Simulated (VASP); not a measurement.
Energy against volume of Sn (diamond). All values below come from optB86b-vdW, VASP's PBE PAW potentials (set 64) (plane waves; VASP). Run with 520 eV cut-off, 10×10×10 Γ-centred mesh, first-order Methfessel-Paxton smearing of 0.10 eV, potentials Sn_d.

| V (Å³/atom) | E (eV/atom) |
|---|---|
| 34.697 | -0.66915 |
| 35.770 | -0.67348 |
| 36.844 | -0.67016 |
| 37.917 | -0.66027 |

Q: Fit these four points and predict the energy of the run at 33.624 Å³/atom.

A: A cubic in V^(−2/3), the third-order Birch-Murnaghan form, passes through the four points with V0 = 35.81 Å³/atom and B0 = 38 GPa, and gives -0.6559 eV/atom there. The run gave -0.6557 eV/atom, +0.2 meV/atom from the fit; all five points give B0 = 38 GPa.

The compound is Sn in the diamond structure, grey tin, stable below 13 °C. It was relaxed first.
